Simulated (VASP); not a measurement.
# Ta2Rh (P4/mmm) in VASP: reference runs

Reference runs on Ta2Rh: the cell as given.

Everything below comes from runs of VASP 6.6.1. Logs are shortened: lines on timing, memory, paths and dates and some standing lists are left out, and cuts for length are marked.

### 1 Starting point

The structure is tetragonal, space group P4/mmm (No. 123). Conventional cell: a = 4.033 Å, b = 4.033 Å, c = 2.657 Å, α = 90.00°, β = 90.00°, γ = 90.00°. Ta (site symmetry mmm) is surrounded by 4 Rh at 2.41 Å and 2 Ta at 2.66 Å. Around Rh (site symmetry 4/mmm) lie 8 Ta at 2.41 Å and 2 Rh at 2.66 Å.

The cell was built by a generator and needn't be a form met in nature.

### 2 Single point, PBE

Contents of INCAR:

```
  PREC = Accurate
  ENCUT = 520
  EDIFF = 1E-7
  ISMEAR = -1
  SIGMA = 0.05
  LREAL = F
  LASPH = T
  NELM = 100
  ALGO = Normal
  ISIF = 2
  LWAVE = F
  LCHARG = T
  GGA = PE
  LELF = T
  LVHAR = T
  NBANDS = 26
```

Contents of KPOINTS:

```
Automatic mesh
0
Gamma
  7 7 10
```

Contents of POSCAR:

```
Ta2Rh
1.0
    4.0333288300      0.0000000000      0.0000000000
    0.0000000000      4.0333288300      0.0000000000
    0.0000000000      0.0000000000      2.6569806900
Ta Rh
2 1
Direct
    0.0000000000      0.5000000000      0.5000000000
    0.5000000000      0.0000000000      0.5000000000
    0.0000000000      0.0000000000      0.0000000000
```

Potentials or basis: VASP PAW PBE potentials, release 64 (Ta_pv, Rh_pv).

Command:

```bash
cat potpaw_PBE.64/Ta_pv/POTCAR potpaw_PBE.64/Rh_pv/POTCAR > POTCAR
mpirun -np 1 vasp_std > vasp.out
```

OUTCAR:

```text
PREC = Accurate
   ENCUT = 520
   EDIFF = 1E-7
   ISMEAR = -1
   LREAL = F
   LASPH = T
   NELM = 100
   ISIF = 2
   GGA = PE

 ion  position               nearest neighbor table
   1  0.000  0.500  0.500-   3 2.41   3 2.41   3 2.41   3 2.41   2 2.85   2 2.85   2 2.85   2 2.85

   2  0.500  0.000  0.500-   3 2.41   3 2.41   3 2.41   3 2.41   1 2.85   1 2.85   1 2.85   1 2.85

   3  0.000  0.000  0.000-   1 2.41   2 2.41   1 2.41   2 2.41   1 2.41   1 2.41   2 2.41   2 2.41

  LATTYP: Found a simple tetragonal cell.
 ALAT       =     4.0333288300
 C/A-ratio  =     0.6587562785

  Lattice vectors:

 A1 = (   4.0333288300,   0.0000000000,   0.0000000000)
 A2 = (   0.0000000000,   4.0333288300,   0.0000000000)
 A3 = (   0.0000000000,   0.0000000000,   2.6569806900)

Analysis of symmetry for initial positions (statically):
=====================================================================
 Subroutine PRICEL returns:
 Original cell was already a primitive cell.

 Routine SETGRP: Setting up the symmetry group for a
 simple tetragonal supercell.

 Subroutine GETGRP returns: Found 16 space group operations
 (whereof 16 operations were pure point group operations)
 out of a pool of 16 trial point group operations.

The static configuration has the point symmetry D_4h.

Analysis of symmetry for dynamics (positions and initial velocities):
=====================================================================
 Subroutine PRICEL returns:
 Original cell was already a primitive cell.

 Routine SETGRP: Setting up the symmetry group for a
 simple tetragonal supercell.

 Subroutine GETGRP returns: Found 16 space group operations
 (whereof 16 operations were pure point group operations)
 out of a pool of 16 trial point group operations.

The dynamic configuration has the point symmetry D_4h.

 Subroutine INISYM returns: Found 16 space group operations
 (whereof 16 operations are pure point group operations),
 and found     1 'primitive' translations

----------------------------------------------------------------------------------------

                                     Primitive cell

  volume of cell :      43.2231

  direct lattice vectors                    reciprocal lattice vectors
     4.033328830  0.000000000  0.000000000     0.247934161  0.000000000  0.000000000
     0.000000000  4.033328830  0.000000000     0.000000000  0.247934161  0.000000000
     0.000000000  0.000000000  2.656980690     0.000000000  0.000000000  0.376367056

  length of vectors
     4.033328830  4.033328830  2.656980690     0.247934161  0.247934161  0.376367056

  position of ions in fractional coordinates (direct lattice)
     0.000000000  0.500000000  0.500000000
     0.500000000  0.000000000  0.500000000
     0.000000000  0.000000000  0.000000000

  ion indices of the primitive-cell ions
   primitive index   ion index
                 1           1
                 2           2
                 3           3

----------------------------------------------------------------------------------------

 KPOINTS: Automatic mesh

Automatic generation of k-mesh.
 Grid dimensions read from file:
 generate k-points for:    7    7   10

 Generating k-lattice:

  Cartesian coordinates                     Fractional coordinates (reciprocal lattice)
     0.035419166  0.000000000  0.000000000     0.142857143  0.000000000  0.000000000
     0.000000000  0.035419166  0.000000000     0.000000000  0.142857143  0.000000000
     0.000000000  0.000000000  0.037636706     0.000000000  0.000000000  0.100000000

  Length of vectors
     0.035419166  0.035419166  0.037636706

  Shift w.r.t. Gamma in fractional coordinates (k-lattice)
     0.000000000  0.000000000  0.000000000

 Subroutine IBZKPT returns following result:
 ===========================================

 Found     60 irreducible k-points:

 Following reciprocal coordinates:
            Coordinates               Weight
  0.000000  0.000000  0.000000      1.000000
  0.142857  0.000000  0.000000      4.000000
  0.285714  0.000000  0.000000      4.000000
  0.428571  0.000000  0.000000      4.000000
  0.142857  0.142857  0.000000      4.000000
  0.285714  0.142857  0.000000      8.000000
[... 16 lines left out ...]
  0.285714  0.000000  0.200000      8.000000
  0.428571  0.000000  0.200000      8.000000
 [... further k-points ...]
   k-points           NKPTS =     60   k-points in BZ     NKDIM =     60   number of bands    NBANDS=     26
   number of dos      NEDOS =    301   number of ions     NIONS =      3
   total plane-waves  NPLWV =  18000
   dimension x,y,z NGX =    30 NGY =   30 NGZ =   20
   dimension x,y,z NGXF=    60 NGYF=   60 NGZF=   40
   ions per type =               2   1
   NGX,Y,Z   is equivalent  to a cutoff of  12.37, 12.37, 12.51 a.u.
   NGXF,Y,Z  is equivalent  to a cutoff of  24.73, 24.73, 25.03 a.u.
 SYSTEM =  unknown system
   PREC   = accura    normal or accurate (medium, high low for compatibility)
   ISTART =      0    job   : 0-new  1-cont  2-samecut
   ICHARG =      2    charge: 1-file 2-atom 10-const
   ISPIN  =      1    spin polarized calculation?
   LNONCOLLINEAR =      F non collinear calculations
   LSORBIT =      F    spin-orbit coupling
   LASPH  =      T    aspherical Exc in radial PAW
   ENCUT  =  520.0 eV  38.22 Ry    6.18 a.u.   7.50  7.50  4.94*2*pi/ulx,y,z
   NELM   =    100;   NELMIN=  2; NELMDL= -5     # of ELM steps
   EDIFF  = 0.1E-06   stopping-criterion for ELM
   LREAL  =      F    real-space projection
   EDIFFG = 0.1E-05   stopping-criterion for IOM
   NSW    =      0    number of steps for IOM
   IBRION =     -1    ionic relax: 0-MD 1-quasi-New 2-CG
   NFREE  =      0    steps in history (QN), initial steepest desc. (CG)
   ISIF   =      2    stress and relaxation
   ISYM   =      2    0-nonsym 1-usesym 2-fastsym
   POTIM  = 0.5000    time-step for ionic-motion
   TEBEG  =    0.0;   TEEND  =   0.0 temperature during run
   PSTRESS=    0.0 pullay stress
   NELECT =      37.0000    total number of electrons
   NUPDOWN=      -1.0000    fix difference up-down
   EMIN   =  10.00;   EMAX   =-10.00  energy-range for DOS
   EFERMI =   0.00;   METHOD = LEGACY
   ISMEAR =    -1;   SIGMA  =   0.05  broadening in eV -4-tet -1-fermi 0-gaus
   EFERMI_NEDOS =   21; number of points for ismear=-14 and -15
   IALGO  =     38    algorithm
   IMIX   =      4    mixing-type and parameters
     AMIX     =   0.40;   BMIX     =  1.00
     AMIX_MAG =   1.60;   BMIX_MAG =  1.00
  volume/ion in A,a.u.               =      14.41        97.23
  Fermi-wavevector in a.u.,A,eV,Ry     =   1.554426  2.937440 32.874964  2.416242
  Thomas-Fermi vector in A             =   2.658514
   LORBIT       =      0    0 simple, 1 ext, 2 COOP (PROOUT), +10 PAW based schemes
   GGA     = PE    functional components
[... 5 lines left out ...]
 non-spin polarized calculation
  energy-cutoff  :      520.00
  volume of cell :       43.22
 maximum number of plane-waves:      1190
 NGX is ok and might be reduce to    30
   NGX = 15   NGY = 15   NGZ =  9

 number of electron      36.9999995 magnetization

 Free energy of the ion-electron system (eV)
  ---------------------------------------------------
  ext. energy  EPLUGINS =         0.00000000
  ---------------------------------------------------
  free energy    TOTEN  =       -25.87588027 eV

  energy without entropy =      -25.85750157  energy(sigma->0) =      -25.86669092

 E-fermi :   9.7421     XC(G=0): -13.5979

 val. band max:        9.7343019692   @ k =   0.4286   0.2857   0.4000
 cond. band min:       9.7482243770   @ k =   0.4286   0.0000   0.4000
 fundamental gap:      0.0139224078
 Fermi energy:         9.7421025259

 k-point     1 :       0.0000    0.0000    0.0000
  band No.  band energies     occupation
      1     -38.5924      2.00000
      2     -38.5924      2.00000
      3     -38.2752      2.00000
      4     -25.0536      2.00000
      5     -25.0536      2.00000
      6     -24.3103      2.00000
[... 18 lines left out ...]
     25      16.3655      0.00000
     26      16.6753      0.00000

 k-point     2 :       0.1429    0.0000    0.0000
  band No.  band energies     occupation
      1     -38.5920      2.00000
      2     -38.5791      2.00000
      3     -38.2744      2.00000
      4     -25.0492      2.00000
      5     -25.0213      2.00000
      6     -24.3676      2.00000
[... 18 lines left out ...]
     25      15.7528      0.00000
     26      16.6548      0.00000

 k-point     3 :       0.2857    0.0000    0.0000
  band No.  band energies     occupation
      1     -38.5912      2.00000
      2     -38.5492      2.00000
      3     -38.2725      2.00000
      4     -25.0333      2.00000
      5     -24.9304      2.00000
      6     -24.5018      2.00000
[... 18 lines left out ...]
     25      14.0273      0.00000
     26      16.6140      0.00000

 k-point     4 :       0.4286    0.0000    0.0000
  band No.  band energies     occupation
      1     -38.5906      2.00000
      2     -38.5250      2.00000
      3     -38.2710      2.00000
      4     -25.0092      2.00000
      5     -24.8061      2.00000
      6     -24.6200      2.00000
[... 18 lines left out ...]
     25      13.8317      0.00000
     26      16.5860      0.00000

 k-point     5 :       0.1429    0.1429    0.0000
  band No.  band energies     occupation
      1     -38.5790      2.00000
      2     -38.5786      2.00000
      3     -38.2736      2.00000
      4     -25.1095      2.00000
      5     -24.9308      2.00000
      6     -24.4982      2.00000
[... 18 lines left out ...]
     25      15.3422      0.00000
     26      16.2083      0.00000

 k-point     6 :       0.2857    0.1429    0.0000
  band No.  band energies     occupation
      1     -38.5780      2.00000
      2     -38.5489      2.00000
      3     -38.2717      2.00000
      4     -25.1437      2.00000
      5     -24.8117      2.00000
      6     -24.6762      2.00000
[... 427 lines left out ...]
 k-point    21 :       0.0000    0.0000    0.2000
  band No.  band energies     occupation
      1     -38.5548      2.00000
      2     -38.5548      2.00000
      3     -38.4433      2.00000
      4     -25.0504      2.00000
      5     -25.0504      2.00000
      6     -24.6088      2.00000
[... 18 lines left out ...]
     25      16.5332      0.00000
     26      18.0368      0.00000

 k-point    22 :       0.1429    0.0000    0.2000
  band No.  band energies     occupation
      1     -38.5545      2.00000
      2     -38.5495      2.00000
      3     -38.4440      2.00000
      4     -25.0339      2.00000
      5     -25.0180      2.00000
      6     -24.5988      2.00000
[... 18 lines left out ...]
     25      15.3383      0.00000
     26      17.3104      0.00000

 k-point    23 :       0.2857    0.0000    0.2000
  band No.  band energies     occupation
      1     -38.5539      2.00000
      2     -38.5355      2.00000
      3     -38.4475      2.00000
      4     -24.9803      2.00000
      5     -24.9283      2.00000
      6     -24.5745      2.00000
[... 18 lines left out ...]
     25      14.0738      0.00000
     26      15.8615      0.00000

 k-point    24 :       0.4286    0.0000    0.2000
  band No.  band energies     occupation
      1     -38.5535      2.00000
      2     -38.5211      2.00000
      3     -38.4535      2.00000
      4     -24.9049      2.00000
      5     -24.8154      2.00000
      6     -24.5615      2.00000
[... 18 lines left out ...]
     25      13.4333      0.00000
     26      14.0464      0.00000

 [... further k-points ...]

------------------------ aborting loop because EDIFF is reached ----------------------------------------

  FORCE on cell =-STRESS in cart. coord.  units (eV):
  Direction    XX          YY          ZZ          XY          YZ          ZX
  --------------------------------------------------------------------------------------
  -------------------------------------------------------------------------------------
  Total       27.4781124     27.4781124     30.8664442      0.0000000     -0.0000000      0.0000000
  in kB     1018.5487457   1018.5487457   1144.1462068      0.0000000     -0.0000000      0.0000000
  external PRESSURE =    1060.4145661 kB  Pullay stress =       0.0000000 kB

 VOLUME and BASIS-vectors are now :
 -----------------------------------------------------------------------------
  energy-cutoff  :      520.00
  volume of cell :       43.22
      direct lattice vectors                 reciprocal lattice vectors
     4.033328830  0.000000000  0.000000000     0.247934161  0.000000000  0.000000000
     0.000000000  4.033328830  0.000000000     0.000000000  0.247934161  0.000000000
     0.000000000  0.000000000  2.656980690     0.000000000  0.000000000  0.376367056

 POSITION                                       TOTAL-FORCE (eV/Angst)
 -----------------------------------------------------------------------------------
      0.00000      2.01666      1.32849         0.000000      0.000000      0.000000
      2.01666      0.00000      1.32849         0.000000      0.000000      0.000000
      0.00000      0.00000      0.00000         0.000000      0.000000      0.000000
 -----------------------------------------------------------------------------------
    total drift:                                0.000000      0.000000     -0.000000

  FREE ENERGIE OF THE ION-ELECTRON SYSTEM (eV)
  ---------------------------------------------------
  free  energy   TOTEN  =       -25.8758802652 eV

  energy  without entropy=      -25.8575015741  energy(sigma->0) =      -25.86669092
```

It took 62 s on 1 thread of Intel Xeon Platinum 8259CL at 2.50GHz (Skylake/Cascade Lake), shared host; peak memory 0.19 GiB.

What came out:

- Free energy: -25.8759 eV
- Pressure: 106.0 GPa
- Band gap on the k mesh: none (metal or under the smearing width)

Caveat: the pressure on the cell as given is tens of GPa.
